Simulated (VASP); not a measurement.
Data:

```xyz
3
Lattice="1.5064 -2.6092 0.0000 1.5064 2.6092 0.0000 0.0000 0.0000 3.2875" Properties=species:S:1:pos:R:3 pbc="T T T"
Al     0.0000     0.0000     0.0000
B      1.5064     0.8697     1.6437
B      1.5064    -0.8697     1.6437
```

These are PBEsol GGA, VASP's PBE PAW potentials (set 64) (plane waves; VASP 6.6.1) values and carry that method's errors. Settings: 600 eV cut-off, 12×12×10 Γ-centred mesh, first-order Methfessel-Paxton smearing of 0.10 eV, potentials Al B.

Task: Predict the energy per atom (σ→0), pressure, band gap (on the k-mesh) with the smallest direct gap where there is one.

Result: 
| Quantity | Value |
|---|---|
| band gap (on the k-mesh) | none (metal, semimetal or under 0.01 eV) |
| energy per atom (σ→0) | -6.127 eV/atom |
| pressure | -3.13 GPa |

The absolute energy has meaning only against runs of the same code, potentials and settings.

The compound is AlB2 in the AlB2 type structure. This cell was strained or had an atom moved on purpose. The electron count is odd and the run is not spin-polarised, which forces a metal.
